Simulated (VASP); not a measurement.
# Li (Fm-3m) in VASP: notebook

One crystal, Li, is run at these levels: PBE; tasks: single point.

All numbers are computed with VASP 6.6.1; they aren't measurements. Logs are shortened: lines on timing, memory, paths and dates and some standing lists are left out, and cuts for length are marked.

### 1 Starting point

It takes space group Fm-3m (No. 225, cubic). The conventional cell has a = 4.236 Å, b = 4.236 Å, c = 4.236 Å, α = 90.00°, β = 90.00°, γ = 90.00°. Around Li (site symmetry m-3m) lie 12 Li at 3.00 Å.

The cell was built by a generator and needn't be a form met in nature.

### 2 Single point, PBE

File INCAR:

```
  PREC = Accurate
  ENCUT = 520
  EDIFF = 1E-7
  ISMEAR = -1
  SIGMA = 0.06122561905347299
  LREAL = False
  LASPH = True
  NELM = 60
  ALGO = Normal
  ISIF = 2
  LWAVE = False
  LCHARG = False
  GGA = PE
  NBANDS = 8
```

File KPOINTS:

```
Automatic mesh
0
Gamma
  15 15 15
```

File POSCAR:

```
Li
1.0
    0.0000000000      2.1179154260      2.1179154260
    2.1179154260      0.0000000000      2.1179154260
    2.1179154260      2.1179154260      0.0000000000
Li
1
Direct
    0.0000000000      0.0000000000      0.0000000000
```

Potentials or basis: VASP PAW PBE potentials, release 64 (Li_sv).

The run is started by

```sh
> cat potpaw_PBE.64/Li_sv/POTCAR > POTCAR
> mpirun -np 1 vasp_std > vasp.out
```

OUTCAR:

```text
PREC = Accurate
   ENCUT = 520
   EDIFF = 1E-7
   ISMEAR = -1
   LREAL = False
   LASPH = True
   NELM = 60
   ISIF = 2
   GGA = PE

 ion  position               nearest neighbor table
   1  0.000  0.000  0.000-

  LATTYP: Found a face centered cubic cell.
 ALAT       =     4.2358308520

  Lattice vectors:

 A1 = (   0.0000000000,   2.1179154260,   2.1179154260)
 A2 = (   2.1179154260,   0.0000000000,   2.1179154260)
 A3 = (   2.1179154260,   2.1179154260,   0.0000000000)

Analysis of symmetry for initial positions (statically):
=====================================================================
 Subroutine PRICEL returns:
 Original cell was already a primitive cell.

 Routine SETGRP: Setting up the symmetry group for a
 face centered cubic supercell.

 Subroutine GETGRP returns: Found 48 space group operations
 (whereof 48 operations were pure point group operations)
 out of a pool of 48 trial point group operations.

The static configuration has the point symmetry O_h .

Analysis of symmetry for dynamics (positions and initial velocities):
=====================================================================
 Subroutine PRICEL returns:
 Original cell was already a primitive cell.

 Routine SETGRP: Setting up the symmetry group for a
 face centered cubic supercell.

 Subroutine GETGRP returns: Found 48 space group operations
 (whereof 48 operations were pure point group operations)
 out of a pool of 48 trial point group operations.

The dynamic configuration has the point symmetry O_h .

 Subroutine INISYM returns: Found 48 space group operations
 (whereof 48 operations are pure point group operations),
 and found     1 'primitive' translations

----------------------------------------------------------------------------------------

                                     Primitive cell

  volume of cell :      19.0001

  direct lattice vectors                    reciprocal lattice vectors
     0.000000000  2.117915426  2.117915426    -0.236081193  0.236081193  0.236081193
     2.117915426  0.000000000  2.117915426     0.236081193 -0.236081193  0.236081193
     2.117915426  2.117915426  0.000000000     0.236081193  0.236081193 -0.236081193

  length of vectors
     2.995184719  2.995184719  2.995184719     0.408904621  0.408904621  0.408904621

  position of ions in fractional coordinates (direct lattice)
     0.000000000  0.000000000  0.000000000

  ion indices of the primitive-cell ions
   primitive index   ion index
                 1           1

----------------------------------------------------------------------------------------

 KPOINTS: Automatic mesh

Automatic generation of k-mesh.
 Grid dimensions read from file:
 generate k-points for:   15   15   15

 Generating k-lattice:

  Cartesian coordinates                     Fractional coordinates (reciprocal lattice)
    -0.015738746  0.015738746  0.015738746     0.066666667  0.000000000  0.000000000
     0.015738746 -0.015738746  0.015738746     0.000000000  0.066666667  0.000000000
     0.015738746  0.015738746 -0.015738746     0.000000000  0.000000000  0.066666667

  Length of vectors
     0.027260308  0.027260308  0.027260308

  Shift w.r.t. Gamma in fractional coordinates (k-lattice)
     0.000000000  0.000000000  0.000000000

 Subroutine IBZKPT returns following result:
 ===========================================

 Found    120 irreducible k-points:

 Following reciprocal coordinates:
            Coordinates               Weight
  0.000000  0.000000  0.000000      1.000000
  0.066667  0.000000  0.000000      8.000000
  0.133333  0.000000  0.000000      8.000000
  0.200000  0.000000  0.000000      8.000000
  0.266667  0.000000  0.000000      8.000000
  0.333333  0.000000  0.000000      8.000000
[... 16 lines left out ...]
  0.133333  0.133333  0.000000      6.000000
  0.200000  0.133333  0.000000     24.000000
 [... further k-points ...]
   k-points           NKPTS =    120   k-points in BZ     NKDIM =    120   number of bands    NBANDS=      8
   number of dos      NEDOS =    301   number of ions     NIONS =      1
   total plane-waves  NPLWV =  13824
   dimension x,y,z NGX =    24 NGY =   24 NGZ =   24
   dimension x,y,z NGXF=    48 NGYF=   48 NGZF=   48
   ions per type =               1
   NGX,Y,Z   is equivalent  to a cutoff of  13.32, 13.32, 13.32 a.u.
   NGXF,Y,Z  is equivalent  to a cutoff of  26.64, 26.64, 26.64 a.u.
 SYSTEM =  unknown system
   PREC   = accura    normal or accurate (medium, high low for compatibility)
   ISTART =      0    job   : 0-new  1-cont  2-samecut
   ICHARG =      2    charge: 1-file 2-atom 10-const
   ISPIN  =      1    spin polarized calculation?
   LNONCOLLINEAR =      F non collinear calculations
   LSORBIT =      F    spin-orbit coupling
   LASPH  =      T    aspherical Exc in radial PAW
   ENCUT  =  520.0 eV  38.22 Ry    6.18 a.u.   5.57  5.57  5.57*2*pi/ulx,y,z
   NELM   =     60;   NELMIN=  2; NELMDL= -5     # of ELM steps
   EDIFF  = 0.1E-06   stopping-criterion for ELM
   LREAL  =      F    real-space projection
   EDIFFG = 0.1E-05   stopping-criterion for IOM
   NSW    =      0    number of steps for IOM
   IBRION =     -1    ionic relax: 0-MD 1-quasi-New 2-CG
   NFREE  =      0    steps in history (QN), initial steepest desc. (CG)
   ISIF   =      2    stress and relaxation
   ISYM   =      2    0-nonsym 1-usesym 2-fastsym
   POTIM  = 0.5000    time-step for ionic-motion
   TEBEG  =    0.0;   TEEND  =   0.0 temperature during run
   PSTRESS=    0.0 pullay stress
   NELECT =       3.0000    total number of electrons
   NUPDOWN=      -1.0000    fix difference up-down
   EMIN   =  10.00;   EMAX   =-10.00  energy-range for DOS
   EFERMI =   0.00;   METHOD = LEGACY
   ISMEAR =    -1;   SIGMA  =   0.06  broadening in eV -4-tet -1-fermi 0-gaus
   EFERMI_NEDOS =   21; number of points for ismear=-14 and -15
   IALGO  =     38    algorithm
   IMIX   =      4    mixing-type and parameters
     AMIX     =   0.40;   BMIX     =  1.00
     AMIX_MAG =   1.60;   BMIX_MAG =  1.00
  volume/ion in A,a.u.               =      19.00       128.22
  Fermi-wavevector in a.u.,A,eV,Ry     =   0.884837  1.672100 10.652499  0.782937
  Thomas-Fermi vector in A             =   2.005790
   LORBIT       =      0    0 simple, 1 ext, 2 COOP (PROOUT), +10 PAW based schemes
   GGA     = PE    functional components
[... 5 lines left out ...]
 non-spin polarized calculation
  energy-cutoff  :      520.00
  volume of cell :       19.00
 maximum number of plane-waves:       533
   NGX = 11   NGY = 11   NGZ = 11

 number of electron       2.9999996 magnetization

 Free energy of the ion-electron system (eV)
  ---------------------------------------------------
  ext. energy  EPLUGINS =         0.00000000
  ---------------------------------------------------
  free energy    TOTEN  =        -1.90337983 eV

  energy without entropy =       -1.89575793  energy(sigma->0) =       -1.89956888

 E-fermi :   0.8099     XC(G=0):  -7.2035

 val. band max:        0.7615308418   @ k =   0.4667   0.3333   0.0667
 cond. band min:       0.8267566271   @ k =  -0.4000   0.1333   0.0000
 fundamental gap:      0.0652257854
 Fermi energy:         0.8099455621

 k-point     1 :       0.0000    0.0000    0.0000
  band No.  band energies     occupation
      1     -45.6091      2.00000
      2      -2.8321      2.00000
      3      15.8338      0.00000
      4      15.8339      0.00000
      5      15.8339      0.00000
      6      19.8172      0.00000
      7      19.8172      0.00000
      8      19.8172      0.00000

 k-point     2 :       0.0667    0.0000    0.0000
  band No.  band energies     occupation
      1     -45.6081      2.00000
      2      -2.7508      2.00000
      3      14.9059      0.00000
      4      15.6393      0.00000
      5      15.6393      0.00000
      6      19.0873      0.00000
      7      20.1593      0.00000
      8      20.1593      0.00000

 k-point     3 :       0.1333    0.0000    0.0000
  band No.  band energies     occupation
      1     -45.6053      2.00000
      2      -2.5072      2.00000
      3      12.9047      0.00000
      4      15.2181      0.00000
      5      15.2181      0.00000
      6      19.0466      0.00000
      7      20.8816      0.00000
      8      20.8816      0.00000

 k-point     4 :       0.2000    0.0000    0.0000
  band No.  band energies     occupation
      1     -45.6010      2.00000
      2      -2.1016      2.00000
      3      10.7275      0.00000
      4      14.7863      0.00000
      5      14.7864      0.00000
      6      19.3508      0.00000
      7      20.9407      0.00000
      8      20.9407      0.00000

 k-point     5 :       0.2667    0.0000    0.0000
  band No.  band energies     occupation
      1     -45.5961      2.00000
      2      -1.5378      2.00000
      3       8.6558      0.00000
      4      14.4421      0.00000
      5      14.4422      0.00000
      6      19.5299      0.00000
      7      20.0623      0.00000
      8      20.0623      0.00000
[... 177 lines left out ...]
 k-point    22 :      -0.0667    0.0667    0.0000
  band No.  band energies     occupation
      1     -45.6065      2.00000
      2      -2.6154      2.00000
      3      14.1306      0.00000
      4      14.4487      0.00000
      5      15.9167      0.00000
      6      18.7844      0.00000
      7      20.1144      0.00000
      8      21.4499      0.00000

 k-point    23 :       0.1333    0.1333    0.0000
  band No.  band energies     occupation
      1     -45.6039      2.00000
      2      -2.3969      2.00000
      3      13.7056      0.00000
      4      13.7056      0.00000
      5      15.8158      0.00000
      6      16.3614      0.00000
      7      19.4860      0.00000
      8      22.7495      0.00000

 k-point    24 :       0.2000    0.1333    0.0000
  band No.  band energies     occupation
      1     -45.6008      2.00000
      2      -2.0966      2.00000
      3      12.2111      0.00000
      4      13.0952      0.00000
      5      15.6279      0.00000
      6      16.3478      0.00000
      7      18.1543      0.00000
      8      23.5358      0.00000

 [... further k-points ...]

------------------------ aborting loop because EDIFF is reached ----------------------------------------

  FORCE on cell =-STRESS in cart. coord.  units (eV):
  Direction    XX          YY          ZZ          XY          YZ          ZX
  --------------------------------------------------------------------------------------
  -------------------------------------------------------------------------------------
  Total        0.1067285      0.1067285      0.1067285      0.0000000     -0.0000000     -0.0000000
  in kB        8.9998506      8.9998506      8.9998506      0.0000000     -0.0000000     -0.0000000
  external PRESSURE =       8.9998506 kB  Pullay stress =       0.0000000 kB

 VOLUME and BASIS-vectors are now :
 -----------------------------------------------------------------------------
  energy-cutoff  :      520.00
  volume of cell :       19.00
      direct lattice vectors                 reciprocal lattice vectors
     0.000000000  2.117915426  2.117915426    -0.236081193  0.236081193  0.236081193
     2.117915426  0.000000000  2.117915426     0.236081193 -0.236081193  0.236081193
     2.117915426  2.117915426  0.000000000     0.236081193  0.236081193 -0.236081193

 POSITION                                       TOTAL-FORCE (eV/Angst)
 -----------------------------------------------------------------------------------
      0.00000      0.00000      0.00000         0.000000      0.000000      0.000000
 -----------------------------------------------------------------------------------
    total drift:                               -0.000000      0.000000     -0.000000

  FREE ENERGIE OF THE ION-ELECTRON SYSTEM (eV)
  ---------------------------------------------------
  free  energy   TOTEN  =        -1.9033798304 eV

  energy  without entropy=       -1.8957579350  energy(sigma->0) =       -1.89956888
```

It took 15 s on 1 thread of Intel Xeon Platinum 8259CL at 2.50GHz (Skylake/Cascade Lake), shared host; peak memory 0.13 GiB.

Results:

| Property | Result |
| --- | --- |
| Free energy | -1.9034 eV |
| Band gap on the k mesh | none (metal or under the smearing width) |

Caveat: the cutoff is under 1.25 times the usual one of these potentials, so pressure, stress and relaxed cells hold a basis-set (Pulay) error.

### 3 Single point, PBE

This run uses another cell than the first one, of 19.40 Å³/atom, 1.021 times its volume.

File INCAR:

```
SYSTEM = Li
  PREC = Accurate
  ENCUT = 520
  EDIFF = 1E-6
  ISMEAR = -1
  SIGMA = 0.06122561905347299
  LREAL = .FALSE.
  LASPH = .TRUE.
  NELM = 80
  ALGO = Normal
  ISIF = 2
  LWAVE = .FALSE.
  LCHARG = .TRUE.
  GGA = PE
  LELF = .TRUE.
  LVHAR = .TRUE.
  NBANDS = 8
```

File KPOINTS:

```
Automatic mesh
0
G
  15 15 15
  0 0 0
```

File POSCAR:

```
Li
1.0
    0.0000000000      2.1328308148      2.1328308148
    2.1328308148      0.0000000000      2.1328308148
    2.1328308148      2.1328308148      0.0000000000
Li
1
Direct
    0.0000000000      0.0000000000      0.0000000000
```

Potentials or basis: VASP PAW PBE potentials, release 64 (Li_sv).

The run is started by

```sh
> cat potpaw_PBE.64/Li_sv/POTCAR > POTCAR
> mpirun -np 1 vasp_std > vasp.out
```

OUTCAR:

```text
SYSTEM = Li
   PREC = Accurate
   ENCUT = 520
   EDIFF = 1E-6
   ISMEAR = -1
   LREAL = .FALSE.
   LASPH = .TRUE.
   NELM = 80
   ISIF = 2
   GGA = PE

 ion  position               nearest neighbor table
   1  0.000  0.000  0.000-

  LATTYP: Found a face centered cubic cell.
 ALAT       =     4.2656616296

  Lattice vectors:

 A1 = (   0.0000000000,   2.1328308148,   2.1328308148)
 A2 = (   2.1328308148,   0.0000000000,   2.1328308148)
[... 443 lines left out ...]
      8      23.1565      0.00000

 [... further k-points ...]

------------------------ aborting loop because EDIFF is reached ----------------------------------------

  FORCE on cell =-STRESS in cart. coord.  units (eV):
  Direction    XX          YY          ZZ          XY          YZ          ZX
  --------------------------------------------------------------------------------------
  -------------------------------------------------------------------------------------
  Total        0.0678533      0.0678533      0.0678533      0.0000000      0.0000000     -0.0000000
  in kB        5.6025037      5.6025037      5.6025037      0.0000000      0.0000000     -0.0000000
  external PRESSURE =       5.6025037 kB  Pullay stress =       0.0000000 kB

 VOLUME and BASIS-vectors are now :
 -----------------------------------------------------------------------------
  energy-cutoff  :      520.00
  volume of cell :       19.40
      direct lattice vectors                 reciprocal lattice vectors
     0.000000000  2.132830815  2.132830815    -0.234430221  0.234430221  0.234430221
     2.132830815  0.000000000  2.132830815     0.234430221 -0.234430221  0.234430221
     2.132830815  2.132830815  0.000000000     0.234430221  0.234430221 -0.234430221

 POSITION                                       TOTAL-FORCE (eV/Angst)
 -----------------------------------------------------------------------------------
      0.00000      0.00000      0.00000         0.000000      0.000000      0.000000
 -----------------------------------------------------------------------------------
    total drift:                               -0.000000      0.000000      0.000000

  FREE ENERGIE OF THE ION-ELECTRON SYSTEM (eV)
  ---------------------------------------------------
  free  energy   TOTEN  =        -1.9055192023 eV

  energy  without entropy=       -1.8979156920  energy(sigma->0) =       -1.90171745
```

stdout:

```text
POSCAR found type information on POSCAR Li
 POSCAR found :  1 types and       1 ions
 scaLAPACK will be used
 LDA part: xc-table for (Slater+PW92), standard interpolation
 POSCAR, INCAR and KPOINTS ok, starting setup
 FFT: planning ... GRIDC
 FFT: planning ... GRID_SOFT
 FFT: planning ... GRID
 WAVECAR not read
 entering main loop
```

Wall time 15 s (1 thread of Intel Xeon Platinum 8259CL at 2.50GHz (Skylake/Cascade Lake), shared host); peak memory 0.13 GiB.

What came out:

```yaml
Free_energy: -1.9055 eV
Band_gap_on_the_k_mesh: none (metal or under the smearing width)
```

Caveat: the cutoff is under 1.25 times the usual one of these potentials, so pressure, stress and relaxed cells hold a basis-set (Pulay) error.

[end of part 1 of 2]
